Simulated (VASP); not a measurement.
Here is the system:

```
CELL_PARAMETERS angstrom
      0.00000     2.95198     2.95198
      2.95198     0.00000     2.95198
      2.95198     2.95198     0.00000
ATOMIC_POSITIONS crystal
  In 0.99855 0.99934 0.99960
  P  0.25145 0.25066 0.25040
```

Method: PBE GGA, VASP's PBE PAW potentials (set 64) (plane waves; VASP). Run with 300 eV cut-off, 8×8×8 Γ-centred mesh, Fermi-Dirac smearing of 0.050 eV, potentials In_d P.

At this cut-off the stress carries a Pulay error, which pulls relaxed volumes low. Unless said otherwise, spin-orbit coupling is left out, though it shifts the bands of the heavy elements here.

What does the run give for the energy per atom (σ→0), pressure, band gap (on the k-mesh) with the smallest direct gap where there is one?

```json
{
  "band gap (on the k-mesh)": "0.55 eV",
  "smallest direct gap (on the k-mesh)": "0.55 eV",
  "energy per atom (σ→0)": "-4.197 eV/atom",
  "pressure": "1.41 GPa"
}
```

The structure comes from a computed database's InP entry; how it stands against other phases isn't given here. The cell was not relaxed at this level, atoms are displaced from their ideal sites.
